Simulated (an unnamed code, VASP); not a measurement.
# TiO2 in two plane-wave programs, part 2 of 3

Wanted: the spread between two codes on one cell, functional and k mesh. The cell is taken from a series of runs on this material, whose earlier steps may have relaxed, scaled, displaced or heated it; both programs get it as it stands.

VASP 6.6.1 and the unnamed code.

So far: Set-up; VASP: zone-centre phonons, PBE, pair 1.

### Step 3. The unnamed code: zone-centre phonons, PBE, pair 1

Level of this step: the unnamed code beside VASP: Kohn-Sham DFT, plane waves, PBE (unnamed code).

The unnamed code runs on its PAW soft_1 files.

The same cell, functional and mesh now go to the unnamed code, which takes its cutoff from its data sets.

input.yaml reads:

```yaml
crystal:
  lattice:
    - [2.9294873022, 0.0, 0.0]
    - [-1.4647436511, 2.5887861468, 0.0]
    - [0.0, 0.0, 28.308]
  atoms:
    - { symbol: Ti, position: [0.0, 0.0, 0.3532570298] }
    - { symbol: O, position: [0.3329048748, 0.6658097496, 0.3877904679] }
    - { symbol: O, position: [0.6670951252, 0.3341902504, 0.3187235917] }
  periodic: [true, true, false]
kpoints:
  mp_grid: { grid: [9, 9, 1] }
hamiltonian:
  xc: pbe
  pseudopotentials: { kind: paw, paw: { folder: soft_1 } }
scf:
  occupations: { method: fixed }
output:
  eigenvalues: true
phonons:
  method: dfpt
```

Started as:

```bash
$ dft run input.yaml --threads 4 --pin off --max-ram 16384MiB --backend cpu --events-out ev --progress --plain --runs-dir out
```

Numbers of over 12 decimals in the logs are rounded to 6 here.

Output:

```text
Warning: crystal.symmetry: narrowed to the stabiliser of the run's FFT grids — unitary ops 4 → 2. A phonons.method: dfpt run fills in the rows of the dynamical matrix that it does not solve by its symmetry operations, which is exact only for operations that map its FFT grids onto themselves: filled in by any other, the frequencies could depend on the order in which like atoms are typed, or, by more than the grids' own error, on where the crystal sits among the grids' points. Excluded: 2 operations. The run can therefore solve more perturbations, solve them on more k-points, or both, and cost more. [rest of the remark cut]
Engine: dft, aarch64-unknown-linux-gnu
Pseudopotentials: kind: paw
Pseudopotential: Ti, paw, valence charge 12, recommended cutoff 420 eV (normal), soft_1/Ti.paw
Pseudopotential: O, paw, valence charge 6, recommended cutoff 420 eV (normal), soft_1/O.paw
Functional definition: PBE
  parameter kappa = 0.804
  parameter beta = 0.066725
  exchange = pbe_x(kappa = kappa, mu = beta*pi^2/3)
  correlation = pbe_c(beta = beta)
Crystal: 3 atoms, lattice volume = 214.683 Å³
Basis set: ecut = 420 eV, 4119 PW (Γ), exchange–correlation on 40×40×384 points (8 copies of the dense FFT grid, shifted against one another)
Bands: 16, of which v1, the nominal top of the filled ones, is band 12 counted from 1 (11 counted from 0)
Symmetry: 4 space group operations
k-points: 25 of 81 (irreducible under 2 space group operations, time reversal used)
Non-local potential: Ti, projectors of the file, l = 0: 3, l = 1: 2, l = 2: 3, l = 3: 1
Non-local potential: O, projectors of the file, l = 0: 2, l = 1: 2, l = 2: 1
PAW form: soft (Blöchl's): semilocal exchange-correlation on the pseudo side does not see the compensation charge
PAW one-centre angular grid: Ti, 590 points (default); XC on 64 Gauss nodes
PAW one-centre angular grid: O, 110 points (default); XC on 64 Gauss nodes
Initial density: superposition of atomic densities (neutral atoms: chi_scale 0, normalization atom)
Initial wavefunctions: pseudopotential atomic-orbital guess
Functional: x = pbe(κ = 0.804, μ = 0.219515), c = pbe(β = 0.066725)
SCF iter   1: F=—  HF=-3642.737727 eV  |F-HF|=—  |Δ(HF+E_count)|=         —  Δρ=9.04e-2  dr2=1.82e1  ethr=3.10e-3  ⟨swp⟩=6.7  Hψ=2419  notcnv=0  defer=47
preconditioner: auto → none  [insulator: Δε(μ)=6.421 eV  Ē_g=13.311 eV  n_scr=16 (ndim 8)  ℏωp=10.1 eV  f_vac=0.799  ε∞_Penn≈1.6]
SCF iter   2: F=—  HF=-3645.947184 eV  |F-HF|=—  |Δ(HF+E_count)|=    3.21e0  Δρ=2.03e-1  dr2=1.02e2  ethr=3.10e-3  ⟨swp⟩=5.8  Hψ=1713  notcnv=0  defer=44  recentre
SCF iter   3: F=—  HF=-3639.639318 eV  |F-HF|=—  |Δ(HF+E_count)|=    6.31e0  Δρ=4.89e-2  dr2=6.08e0  ethr=3.10e-3  ⟨swp⟩=5.0  Hψ=1512  notcnv=0  defer=44
SCF iter   4: F=—  HF=-3638.461594 eV  |F-HF|=—  |Δ(HF+E_count)|=    1.18e0  Δρ=1.75e-2  dr2=7.54e-1  ethr=3.10e-3  ⟨swp⟩=3.5  Hψ=1164  notcnv=0  defer=39
SCF iter   5: F=—  HF=-3638.413967 eV  |F-HF|=—  |Δ(HF+E_count)|=   4.76e-2  Δρ=1.44e-2  dr2=5.52e-1  ethr=3.10e-3  ⟨swp⟩=3.2  Hψ=929  notcnv=0  defer=35
SCF iter   6: F=—  HF=-3638.359280 eV  |F-HF|=—  |Δ(HF+E_count)|=   5.47e-2  Δρ=1.01e-2  dr2=2.82e-1  ethr=2.30e-3  ⟨swp⟩=2.8  Hψ=784  notcnv=0  defer=38
SCF iter   7: F=—  HF=-3638.319773 eV  |F-HF|=—  |Δ(HF+E_count)|=   3.95e-2  Δρ=5.80e-3  dr2=9.14e-2  ethr=1.18e-3  ⟨swp⟩=2.3  Hψ=586  notcnv=0  defer=40
SCF iter   8: F=—  HF=-3638.309371 eV  |F-HF|=—  |Δ(HF+E_count)|=   1.04e-2  Δρ=6.31e-4  dr2=2.85e-4  ethr=3.81e-4  ⟨swp⟩=2.8  Hψ=817  notcnv=0  defer=41
SCF iter   9: F=—  HF=-3638.309766 eV  |F-HF|=—  |Δ(HF+E_count)|=   3.95e-4  Δρ=1.02e-3  dr2=2.99e-3  ethr=1.19e-6  ⟨swp⟩=3.8  Hψ=1089  notcnv=0  defer=50
SCF iter  10: F=—  HF=-3638.309295 eV  |F-HF|=—  |Δ(HF+E_count)|=   4.71e-4  Δρ=4.05e-4  dr2=3.42e-4  ethr=1.19e-6  ⟨swp⟩=2.7  Hψ=719  notcnv=0  defer=50
SCF iter  11: F=—  HF=-3638.309214 eV  |F-HF|=—  |Δ(HF+E_count)|=   8.08e-5  Δρ=7.15e-5  dr2=1.13e-5  ethr=1.19e-6  ⟨swp⟩=3.5  Hψ=832  notcnv=0  defer=49
SCF iter  12: F=—  HF=-3638.309216 eV  |F-HF|=—  |Δ(HF+E_count)|=   1.16e-6  Δρ=7.32e-6  dr2=1.07e-7  ethr=4.73e-8  ⟨swp⟩=3.4  Hψ=778  notcnv=0  defer=47
SCF iter  13: F=—  HF=-3638.309288 eV  |F-HF|=—  |Δ(HF+E_count)|=   7.23e-5  Δρ=2.03e-6  dr2=7.12e-9  ethr=4.45e-10  ⟨swp⟩=3.2  Hψ=880  notcnv=0  defer=45
SCF iter  14: F=-3638.309288 eV  HF=-3638.309288 eV  |F-HF|=5.55e-11  |Δ(HF+E_count)|=   3.99e-9  Δρ=2.08e-7  dr2=6.92e-11  ethr=1.00e-12  ⟨swp⟩=16.4  Hψ=4630  notcnv=0
SCF 1 converged in 14 iterations: F = -3638.309288 eV  dr2 = 6.92e-11
  greatest PAW one-centre occupation: 0.999 electrons in one spin orbital (limit 2), on the Ti atom at site 0 (counted from 0), in its partial waves of l = 0
DFPT response loops at Γ: preconditioner auto → none (the input reference at scf.mixing.eps_inf says where Resta's filter doesn't serve); β = 0.50; Broyden in place of MSR1
SCF converged after 14 iterations
Free energy (F): -3638.309288 eV
Harris-Foulkes:  -3638.309288 eV  (|F-HF|=5.55e-11)
Internal energy: -3638.309288 eV  (E = F + TS)
E sigma→0 (E₀):  -3638.309288 eV
Fermi energy:    -8.407395 eV
--- Per-component energies (eV) ---
  E_band       = -599.264921
  E_kinetic    = 615.941557
  E_local      = -43619.374516  (includes V_loc(G=0)·N_el)
  E_nonlocal   = 161.650517
  E_hartree    = 21414.015962
  E_xc         = -260.292604
  E_vxc        = -329.392656  (∫ρ·V_xc dr)
  E_paw        = -1364.805455  (= ΣΔE_a)
  E_vpaw       = -256.122955  (= ΣTr[D̂ρ^β])
  E_aug_tail   = 0.001511  (compensation charges beyond the density's cutoff)
  E_ewald      = 19414.553740
  E_smearing   = -0.000000  (= −TS)
  E_closure    = 0.000000  (closes the sum)
  Σ components = -3638.309288   (vs F -3638.309288, Δ=0.00e0)
--- Band table (eV; the first three rows and the last of 25) ---
  k-point 0: bands = [... 8 lower, -11.8916, -9.0213, -8.5503, -8.4590, -5.6244, -5.5299, -3.8690, -1.4277]
  k-point 1: bands = [... 8 lower, -11.7695, -9.1823, -8.7475, -8.7076, -5.4637, -5.2601, -3.9124, -1.8206]
  k-point 2: bands = [... 8 lower, -11.4734, -10.2569, -9.1510, -8.4402, -5.2737, -4.7905, -4.0577, -2.3277]
  k-point 24: bands = [... 8 lower, -10.8847, -10.2453, -10.0953, -8.7132, -4.9535, -4.5139, -4.3070, -2.0620]
--- Phonons (Γ-DFPT): 9 representative perturbations + reference, on 25 of 81 k-points (Σ response iterations 42) ---
  ASR residual: 2.103e-4 → 0.000e0 eV/Å²; symmetrization residual: 4.265e-6 eV/Å²
  The last average, over the group as it would stand without the narrowing to the FFT grids, took up to 1.123e-6 eV/Å² of the zone centre's force constants
  ASR residual per site (eV/Å²): 2.10e-4 1.60e-4 1.59e-4
  Γ frequencies (cm⁻¹): 0.00 0.00 0.00 134.27 170.28 479.62 492.63 586.81 631.99
  non-analytic LO–TO correction: not included (Born effective charges unavailable; polar crystals: no LO–TO splitting at Γ)
```

Run time: 23 s. Hardware: 4 threads of Arm Neoverse V1, shared host; peak memory 0.71 GiB.

### Step 4. Side by side

Known differences besides the potentials themselves: fixed occupations in the unnamed code, narrow Gaussian smearing in VASP; the unnamed code cuts the interaction across the vacuum, VASP repeats the sheet without a dipole correction; the cutoff is 420 eV in the unnamed code and 600 eV in VASP. Total energies have different zeros and are not compared.

The two programs side by side:

```csv
quantity,unnamed code,VASP,difference
optical mode 1 (cm⁻¹),134.3,153.8,-12.72 %
optical mode 2 (cm⁻¹),170.3,185.4,-8.15 %
optical mode 3 (cm⁻¹),479.6,483.6,-0.83 %
optical mode 4 (cm⁻¹),492.6,496.0,-0.68 %
optical mode 5 (cm⁻¹),586.8,587.7,-0.16 %
optical mode 6 (cm⁻¹),632.0,630.2,+0.29 %
```

Modes are paired by rising frequency, not by their patterns, so a pair may set unlike modes beside each other; they are those without the splitting of longitudinal modes. Where the cell holds vacuum, a pressure given here is an average over it and none of the material.

### Step 5. The unnamed code: zone-centre phonons, PBE, pair 2

Second derivatives magnify differences that forces hide, and they need a tight electronic threshold.

The cell is taken from a series of runs on this material, whose earlier steps may have relaxed, scaled, displaced or heated it; both programs get it as it stands.

input.yaml, the sections that differ from step 3:

```yaml
crystal:
  lattice:
    - [2.9892727574, 0.0, 0.0]
    - [-1.4946363787, 2.5370104238, 0.0]
    - [0.0, 0.0, 28.308]
  atoms:
    - { symbol: Ti, position: [0.0, 0.0, 0.3532570298] }
    - { symbol: O, position: [0.3338840838, 0.6677681675, 0.3877903955] }
    - { symbol: O, position: [0.6661159162, 0.3322318325, 0.3187236641] }
  periodic: [true, true, false]
# kpoints, hamiltonian, scf, output, phonons: as in step 3
```

Output:

```text
[...]
Crystal: 3 atoms, lattice volume = 214.683 Å³
Basis set: ecut = 420 eV, 4119 PW (Γ), exchange–correlation on 40×40×384 points (8 copies of the dense FFT grid, shifted against one another)
Bands: 16, of which v1, the nominal top of the filled ones, is band 12 counted from 1 (11 counted from 0)
Symmetry: 4 space group operations
[...]
k-point 2: bands = [... 8 lower, -11.4295, -10.2230, -9.3165, -8.3965, -5.2263, -4.7993, -4.0664, -2.2069]
  k-point 24: bands = [... 8 lower, -10.8613, -10.1949, -10.1053, -8.6789, -4.9184, -4.5134, -4.4486, -2.0661]
[...]
ASR residual: 5.207e-5 → 0.000e0 eV/Å²; symmetrization residual: 5.435e-6 eV/Å²
[...]
ASR residual per site (eV/Å²): 3.79e-5 5.21e-5 5.07e-5
  Γ frequencies (cm⁻¹): 0.00 0.00 0.00 134.52 169.98 479.31 492.89 586.84 632.00
[...]
[key lines of the parts left out:]
SCF converged after 15 iterations
Free energy (F): -3638.309411 eV
Fermi energy:    -8.396487 eV
```

It took 25 s on 4 threads of Arm Neoverse V1, shared host; peak memory 0.71 GiB.

### Step 6. VASP: zone-centre phonons, PBE, pair 2

The same cell, functional and mesh now go to VASP, with its own data sets.

INCAR reads:

```
SYSTEM = TiO2
PREC = Accurate
ENCUT = 600
EDIFF = 1E-08
NELM = 120
ISMEAR = 0
SIGMA = 0.01
LREAL = .FALSE.
ALGO = Normal
GGA = PE
NBANDS = 18
LASPH = .TRUE.
LORBIT = 11
LWAVE = .FALSE.
LCHARG = .FALSE.
ISIF = 2
IBRION = 8
GGA_COMPAT = .FALSE.
EFERMI = MIDGAP
NELMDL = -8
KPAR = 2
```

POSCAR reads:

```
TiO2
1.0
    2.9892727574      0.0000000000      0.0000000000
   -1.4946363787      2.5370104238      0.0000000000
    0.0000000000      0.0000000000     28.3080000000
Ti O
1 2
Direct
    0.0000000000      0.0000000000      0.3532570298
    0.3338840838      0.6677681675      0.3877903955
    0.6661159162      0.3322318325      0.3187236641
```

KPOINTS reads:

```
Automatic mesh
0
Gamma
9 9 1
0 0 0
```

Potentials, in the order of the species: Ti_sv and O (PBE family, release 64).

Started as:

```bash
$ mpirun -np 2 vasp_std
```

Output:

```text
[... set-up lines as in an earlier step ...]
 entering main loop
       N       E                     dE             d eps       ncg     rms          rms(c)
DAV:   1     0.238938386924E+03    0.23894E+03   -0.12364E+04  1100   0.118E+03
DAV:   2     0.294036167561E+01   -0.23600E+03   -0.22794E+03  1238   0.302E+02
DAV:   3    -0.331952377676E+02   -0.36136E+02   -0.36003E+02  1392   0.123E+02
DAV:   4    -0.346280339731E+02   -0.14328E+01   -0.14309E+01  1280   0.233E+01
[...]
DAV:  29    -0.264814745333E+02   -0.37148E-07   -0.65498E-10   770   0.308E-04    0.441E-05
DAV:  30    -0.264814745615E+02   -0.28178E-07   -0.96822E-11   696   0.130E-04    0.370E-05
DAV:  31    -0.264814745680E+02   -0.64533E-08    0.16147E-10   652   0.610E-05
   1 F= -.26481475E+02 E0= -.26481475E+02  d E =0.000000E+00
 Linear response reoptimize wavefunctions to high precision
DAV:   1    -0.264814745721E+02   -0.41227E-08    0.20400E-10   730   0.338E-05
DAV:   2    -0.264814745722E+02   -0.87311E-10    0.20778E-10   596   0.118E-05
 Linear response DOF=           6
 Linear response progress:
[...]
RMM:  16    -0.360460051189E+00    0.98603E-07   -0.27585E-07  2219   0.220E-04    0.213E-05
RMM:  17    -0.360460067582E+00   -0.16393E-07   -0.20163E-07  2299   0.135E-04    0.239E-06
RMM:  18    -0.360460067675E+00   -0.92870E-10    0.44279E-08  2222   0.865E-05    0.169E-06
 first order change of Fermi-energy  -0.36626E+00
 force on displaced ion       2 direction 2 :  -0.000  -7.870  -0.471
 Linear response progress:
  Degree of freedom:   6/  6
       N       E                     dE             d eps       ncg     rms          rms(c)
RMM:   1    -0.419075404487E+00   -0.41908E+00    0.14059E-01  2011   0.389E+00
RMM:   2    -0.402413522138E+00    0.16662E-01   -0.15149E-02  1761   0.914E-01    0.279E-01
RMM:   3    -0.403499958254E+00   -0.10864E-02   -0.26170E-03  1843   0.304E-01    0.152E-01
RMM:   4    -0.404654566766E+00   -0.11546E-02   -0.14235E-03  1755   0.240E-01    0.688E-02
[...]
RMM:  28    -0.404422649555E+00    0.86358E-09   -0.19711E-07  1937   0.155E-05    0.131E-07
RMM:  29    -0.404422650529E+00   -0.97422E-09   -0.32288E-07  1869   0.152E-05    0.107E-07
RMM:  30    -0.404422649277E+00    0.12527E-08   -0.23078E-07  1843   0.151E-05    0.638E-08
 first order change of Fermi-energy  -0.17672E+01
 force on displaced ion       2 direction 3 :   0.000  -0.442 -17.152
 Linear response finished
```

Parts of OUTCAR (step 6):

```text
  Total        0.5314222      1.7778462      0.0240156      0.0000000      0.0084221      0.0000000
  in kB        3.9660055     13.2680708      0.1792285      0.0000000      0.0628544      0.0000000
  external PRESSURE =       5.8044349 kB  Pullay stress =       0.0000000 kB

 POSITION                                       TOTAL-FORCE (eV/Angst)
 -----------------------------------------------------------------------------------
      0.00000      0.00000     10.00000         0.000000      0.000000      0.000000
      0.00000      1.69413     10.97757         0.000000      0.004414      0.055618
      1.49464      0.84288      9.02243         0.000000     -0.004414     -0.055618
 -----------------------------------------------------------------------------------
    total drift:                               -0.000000     -0.000000      0.000020

[... 1 part as in an earlier step ...]

[... 1 further part left out ...]
```

### Step 7. Comparison

Both answers:

```csv
quantity,unnamed code,VASP,difference
optical mode 1 (cm⁻¹),134.5,153.6,-12.43 %
optical mode 2 (cm⁻¹),170.0,185.3,-8.26 %
optical mode 3 (cm⁻¹),479.3,483.5,-0.86 %
optical mode 4 (cm⁻¹),492.9,496.2,-0.66 %
optical mode 5 (cm⁻¹),586.8,587.7,-0.15 %
optical mode 6 (cm⁻¹),632.0,630.5,+0.23 %
```

Modes are paired by rising frequency, not by their patterns, so a pair may set unlike modes beside each other; they are those without the splitting of longitudinal modes. Where the cell holds vacuum, a pressure given here is an average over it and none of the material.

(Continued in part 3 of 3.)

[Lines on the potential files, build, host, timing and source positions are cut from VASP's logs without a mark.]

[Logs are printed without paths, hosts, clocks, repeated set-up lines and the standing remarks that a program may print on its own settings, such as how far it seeks lower states.]

[Hosts, paths, dates, database ids (printed as entryN), source tags and the programs' standing remarks are cut or masked in the printed files.]

[VASP runs that did not converge can be left out without a line of their own.]
